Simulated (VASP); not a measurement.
OSZICAR of a VASP run on Al₃₅N₃₅:

### OSZICAR
```
...
  24 F= -.51830361E+03 E0= -.51830361E+03  d E =-.163835E-01  mag=     1.0000
       N       E                     dE             d eps       ncg     rms          rms(c)
DAV:   1    -0.518304115916E+03   -0.51307E-03   -0.16209E+00   736   0.295E+00    0.236E-01
RMM:   2    -0.518305777846E+03   -0.16619E-02   -0.23411E-02   704   0.323E-01    0.124E-01
RMM:   3    -0.518306012455E+03   -0.23461E-03   -0.31058E-03   709   0.124E-01    0.849E-02
RMM:   4    -0.518305937407E+03    0.75048E-04   -0.80995E-04   708   0.574E-02    0.657E-02
RMM:   5    -0.518305931572E+03    0.58353E-05   -0.22921E-04   709   0.304E-02    0.335E-02
RMM:   6    -0.518305940650E+03   -0.90777E-05   -0.75641E-05   585   0.168E-02
  25 F= -.51830594E+03 E0= -.51830594E+03  d E =-.187130E-01  mag=     1.0000
       N       E                     dE             d eps       ncg     rms          rms(c)
DAV:   1    -0.518311298173E+03   -0.53666E-02   -0.34655E+00   704   0.443E+00    0.325E-01
RMM:   2    -0.518315189472E+03   -0.38913E-02   -0.53181E-02   704   0.498E-01    0.168E-01
RMM:   3    -0.518315469353E+03   -0.27988E-03   -0.70467E-03   709   0.185E-01    0.120E-01
RMM:   4    -0.518315241790E+03    0.22756E-03   -0.17138E-03   708   0.874E-02    0.782E-02
RMM:   5    -0.518315250356E+03   -0.85664E-05   -0.51297E-04   711   0.484E-02    0.323E-02
RMM:   6    -0.518315275280E+03   -0.24923E-04   -0.17444E-04   690   0.241E-02    0.393E-02
RMM:   7    -0.518315267681E+03    0.75983E-05   -0.33850E-05   480   0.113E-02
  26 F= -.51831527E+03 E0= -.51831527E+03  d E =-.932703E-02  mag=     1.0000
       N       E                     dE             d eps       ncg     rms          rms(c)
DAV:   1    -0.518315480931E+03   -0.20565E-03   -0.49340E-01   736   0.167E+00    0.123E-01
RMM:   2    -0.518316028420E+03   -0.54749E-03   -0.76080E-03   704   0.189E-01    0.663E-02
RMM:   3    -0.518316073210E+03   -0.44791E-04   -0.10118E-03   710   0.700E-02    0.463E-02
RMM:   4    -0.518316036428E+03    0.36782E-04   -0.26369E-04   701   0.340E-02    0.353E-02
RMM:   5    -0.518316037201E+03   -0.77206E-06   -0.77136E-05   595   0.180E-02
  27 F= -.51831604E+03 E0= -.51831604E+03  d E =-.100966E-01  mag=     1.0000
       N       E                     dE             d eps       ncg     rms          rms(c)
DAV:   1    -0.518320234680E+03   -0.41983E-02   -0.22464E+00   704   0.351E+00    0.229E-01
RMM:   2    -0.518322587272E+03   -0.23526E-02   -0.33385E-02   704   0.387E-01    0.123E-01
RMM:   3    -0.518322619892E+03   -0.32620E-04   -0.46147E-03   708   0.143E-01    0.851E-02
RMM:   4    -0.518322448844E+03    0.17105E-03   -0.12124E-03   705   0.738E-02    0.608E-02
RMM:   5    -0.518322480689E+03   -0.31845E-04   -0.30096E-04   727   0.367E-02    0.272E-02
RMM:   6    -0.518322491810E+03   -0.11121E-04   -0.75076E-05   580   0.170E-02    0.261E-02
RMM:   7    -0.518322489902E+03    0.19085E-05   -0.27038E-05   473   0.967E-03
  28 F= -.51832249E+03 E0= -.51832249E+03  d E =-.645270E-02  mag=     1.0000
       N       E                     dE             d eps       ncg     rms          rms(c)
DAV:   1    -0.518322730222E+03   -0.23841E-03   -0.82782E-01   704   0.213E+00    0.140E-01
RMM:   2    -0.518323600503E+03   -0.87028E-03   -0.12364E-02   704   0.236E-01    0.752E-02
RMM:   3    -0.518323610227E+03   -0.97235E-05   -0.17028E-03   708   0.869E-02    0.516E-02
RMM:   4    -0.518323547324E+03    0.62903E-04   -0.43807E-04   705   0.445E-02    0.334E-02
RMM:   5    -0.518323558544E+03   -0.11221E-04   -0.11273E-04   656   0.227E-02    0.193E-02
RMM:   6    -0.518323561970E+03   -0.34258E-05   -0.26190E-05   465   0.102E-02
  29 F= -.51832356E+03 E0= -.51832356E+03  d E =-.752477E-02  mag=     1.0000
       N       E                     dE             d eps       ncg     rms          rms(c)
DAV:   1    -0.518326791401E+03   -0.32329E-02   -0.20119E+00   704   0.318E+00    0.194E-01
RMM:   2    -0.518328866817E+03   -0.20754E-02   -0.28891E-02   704   0.345E-01    0.109E-01
RMM:   3    -0.518328870886E+03   -0.40693E-05   -0.41258E-03   711   0.125E-01    0.767E-02
RMM:   4    -0.518328729620E+03    0.14127E-03   -0.12147E-03   705   0.683E-02    0.631E-02
RMM:   5    -0.518328727999E+03    0.16206E-05   -0.23192E-04   719   0.303E-02    0.299E-02
RMM:   6    -0.518328728932E+03   -0.93258E-06   -0.73519E-05   587   0.161E-02
  30 F= -.51832873E+03 E0= -.51832873E+03  d E =-.516696E-02  mag=     1.0000
       N       E                     dE             d eps       ncg     rms          rms(c)
DAV:   1    -0.518329004025E+03   -0.27603E-03   -0.83721E-01   736   0.206E+00    0.126E-01
RMM:   2    -0.518329878163E+03   -0.87414E-03   -0.12128E-02   704   0.224E-01    0.712E-02
RMM:   3    -0.518329880015E+03   -0.18524E-05   -0.17145E-03   711   0.814E-02    0.510E-02
RMM:   4    -0.518329822195E+03    0.57820E-04   -0.50577E-04   702   0.446E-02    0.459E-02
RMM:   5    -0.518329821981E+03    0.21310E-06   -0.10680E-04   633   0.210E-02    0.227E-02
RMM:   6    -0.518329822431E+03   -0.44949E-06   -0.45219E-05   507   0.116E-02
  31 F= -.51832982E+03 E0= -.51832982E+03  d E =-.626046E-02  mag=     1.0000
       N       E                     dE             d eps       ncg     rms          rms(c)
DAV:   1    -0.518332151643E+03   -0.23297E-02   -0.17876E+00   704   0.295E+00    0.174E-01
RMM:   2    -0.518333924157E+03   -0.17725E-02   -0.24841E-02   704   0.312E-01    0.100E-01
RMM:   3    -0.518333880384E+03    0.43773E-04   -0.34191E-03   709   0.113E-01    0.688E-02
RMM:   4    -0.518333732884E+03    0.14750E-03   -0.97136E-04   704   0.615E-02    0.303E-02
RMM:   5    -0.518333760661E+03   -0.27778E-04   -0.20016E-04   698   0.282E-02    0.159E-02
RMM:   6    -0.518333762939E+03   -0.22771E-05   -0.43918E-05   508   0.125E-02
  32 F= -.51833376E+03 E0= -.51833376E+03  d E =-.394051E-02  mag=     1.0000
       N       E                     dE             d eps       ncg     rms          rms(c)
DAV:   1    -0.518333831138E+03   -0.70476E-04   -0.79907E-01   720   0.198E+00    0.117E-01
RMM:   2    -0.518334622475E+03   -0.79134E-03   -0.11139E-02   704   0.209E-01    0.680E-02
RMM:   3    -0.518334597969E+03    0.24506E-04   -0.15062E-03   707   0.764E-02    0.463E-02
RMM:   4    -0.518334534952E+03    0.63017E-04   -0.43631E-04   701   0.415E-02    0.202E-02
RMM:   5    -0.518334547456E+03   -0.12504E-04   -0.93608E-05   605   0.194E-02    0.131E-02
RMM:   6    -0.518334548475E+03   -0.10188E-05   -0.18078E-05   450   0.801E-03
  33 F= -.51833455E+03 E0= -.51833455E+03  d E =-.472604E-02  mag=     1.0000
       N       E                     dE             d eps       ncg     rms          rms(c)
DAV:   1    -0.518335635358E+03   -0.10879E-02   -0.13174E+00   704   0.253E+00    0.154E-01
RMM:   2    -0.518337041067E+03   -0.14057E-02   -0.18723E-02   704   0.272E-01    0.881E-02
RMM:   3    -0.518337054994E+03   -0.13928E-04   -0.26873E-03   709   0.993E-02    0.602E-02
RMM:   4    -0.518336949933E+03    0.10506E-03   -0.67286E-04   705   0.527E-02    0.336E-02
RMM:   5    -0.518336971505E+03   -0.21572E-04   -0.16587E-04   675   0.254E-02    0.145E-02
RMM:   6    -0.518336974345E+03   -0.28400E-05   -0.34394E-05   481   0.110E-02
  34 F= -.51833697E+03 E0= -.51833697E+03  d E =-.242587E-02  mag=     1.0000
       N       E                     dE             d eps       ncg     rms          rms(c)
DAV:   1    -0.518336970751E+03    0.75470E-06   -0.23044E-01   736   0.106E+00    0.659E-02
RMM:   2    -0.518337221412E+03   -0.25066E-03   -0.33072E-03   704   0.115E-01    0.380E-02
RMM:   3    -0.518337225133E+03   -0.37209E-05   -0.47538E-04   709   0.422E-02    0.273E-02
RMM:   4    -0.518337209631E+03    0.15502E-04   -0.10933E-04   634   0.215E-02    0.180E-02
RMM:   5    -0.518337211041E+03   -0.14109E-05   -0.35703E-05   490   0.117E-02
  35 F= -.51833721E+03 E0= -.51833721E+03  d E =-.266257E-02  mag=     1.0000
       N       E                     dE             d eps       ncg     rms          rms(c)
DAV:   1    -0.518337765404E+03   -0.55577E-03   -0.64568E-01   704   0.185E+00    0.116E-01
RMM:   2    -0.518338490225E+03   -0.72482E-03   -0.99717E-03   704   0.209E-01    0.661E-02
RMM:   3    -0.518338483896E+03    0.63283E-05   -0.13708E-03   708   0.749E-02    0.444E-02
RMM:   4    -0.518338429799E+03    0.54098E-04   -0.38781E-04   704   0.409E-02    0.210E-02
RMM:   5    -0.518338440008E+03   -0.10209E-04   -0.86075E-05   596   0.190E-02    0.133E-02
RMM:   6    -0.518338441475E+03   -0.14678E-05   -0.15486E-05   441   0.786E-03
  36 F= -.51833844E+03 E0= -.51833844E+03  d E =-.123043E-02  mag=     1.0000
       N       E                     dE             d eps       ncg     rms          rms(c)
DAV:   1    -0.518338446716E+03   -0.67085E-05   -0.53261E-03   832   0.169E-01    0.142E-02
RMM:   2    -0.518338452540E+03   -0.58235E-05   -0.91076E-05   588   0.202E-02    0.896E-03
RMM:   3    -0.518338453437E+03   -0.89741E-06   -0.13149E-05   423   0.746E-03    0.708E-03
RMM:   4    -0.518338453073E+03    0.36400E-06   -0.39297E-06   376   0.380E-03
  37 F= -.51833845E+03 E0= -.51833845E+03  d E =-.124203E-02  mag=     1.0000
       N       E                     dE             d eps       ncg     rms          rms(c)
DAV:   1    -0.518338865085E+03   -0.41165E-03   -0.23742E-01   704   0.119E+00    0.755E-02
RMM:   2    -0.518339111765E+03   -0.24668E-03   -0.35989E-03   704   0.131E-01    0.408E-02
RMM:   3    -0.518339110441E+03    0.13242E-05   -0.50238E-04   708   0.478E-02    0.281E-02
RMM:   4    -0.518339099198E+03    0.11243E-04   -0.15274E-04   684   0.252E-02    0.283E-02
RMM:   5    -0.518339098308E+03    0.89047E-06   -0.33992E-05   489   0.120E-02
  38 F= -.51833910E+03 E0= -.51833910E+03  d E =-.645234E-03  mag=     1.0000
```

Q: Which electronic solver shows in the log?

A: It is blocked Davidson (ALGO = Normal, or the opening steps of other solvers) and then RMM-DIIS (ALGO = Fast or VeryFast). The INCAR had ALGO = Fast.

Q: How was spin treated?

A: Collinear spin (ISPIN = 2): the summary line carries one mag value, 1.00 μB in the cell.

Q: Can the final energy be trusted as converged?

A: Self-consistency was reached. It stopped with EDIFF = 1E-5, NELM = 100, NSW = 60 and EDIFFG = -0.03 after 38 ionic steps (PBE GGA, plane waves, VASP's PBE PAW potentials (set 64)).  The cell is charged, with a uniform compensating background. The supercell is sampled at Γ alone, which is coarse: total energies, pressure and levels can be off, energies of defects by several tenths of an eV.

The cell is a supercell with a defect, built from AlN (wurtzite): vac_Al-vac_N, charge +1. The total moment is imposed (NUPDOWN), so this need not be the lowest spin state.
